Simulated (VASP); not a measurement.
A convergence study with VASP on MgF$_{2}$ (space group no. 136 when undisturbed): a few settings are varied, all else stays as given below, so the limit is that of these other settings. One atom is moved off its site, so that forces are finite.

```xyz
6
Lattice="4.5969 0.0000 0.0000 0.0000 4.5969 0.0000 0.0000 0.0000 3.0347" Properties=species:S:1:pos:R:3 pbc="T T T"
Mg     0.0000     0.0000     0.0500
Mg     2.2984     2.2984     1.5174
F      1.3929     1.3929     0.0000
F      3.6913     0.9056     1.5174
F      0.9056     3.6913     1.5174
F      3.2040     3.2040     0.0000
```

Computed with PBE GGA, VASP's PBE PAW potentials (set 64) (plane waves; VASP 6.6.1). The last row used: 400 eV cut-off, 6×6×8 Γ-centred mesh, Fermi-Dirac smearing of 0.050 eV, potentials Mg F.

```json
[
 {"setting": "NBANDS = 16", "pressure (GPa)": "-4.93", "irreducible k-points": "65"},
 {"setting": "NBANDS = 17", "pressure (GPa)": "-4.93", "irreducible k-points": "65"},
 {"setting": "NBANDS = 18", "pressure (GPa)": "-4.93", "irreducible k-points": "65"},
 {"setting": "NBANDS = 19", "pressure (GPa)": "-4.92", "irreducible k-points": "65"},
 {"setting": "NBANDS = 20", "pressure (GPa)": "-4.93", "irreducible k-points": "65"},
 {"setting": "NBANDS = 22", "pressure (GPa)": "-4.93", "irreducible k-points": "65"},
 {"setting": "NBANDS = 26", "pressure (GPa)": "-4.93", "irreducible k-points": "65"},
 {"setting": "NBANDS = 32", "pressure (GPa)": "-4.91", "irreducible k-points": "65"},
 {"setting": "NBANDS = 48", "pressure (GPa)": "-4.97", "irreducible k-points": "65"}
]
```

Empty bands don't change the ground state of this insulator, so the small differences in pressure are numerical scatter, not a trend. The pressure itself holds Pulay stress from the 400 eV cut-off and isn't that of a converged basis.

VASP warned of too few bands at NBANDS = 16.

Left out are rungs that failed or repeat a setting and relaxations that didn't move; long series are thinned to 24 rows.

The structure is a typed MgF2 crystal (space group no. 136). The cell was not relaxed at this level, it is distorted from the ideal structure. At NBANDS = 16 all bands are full, hence the warning, but the pressure is the same as with a few empty bands.
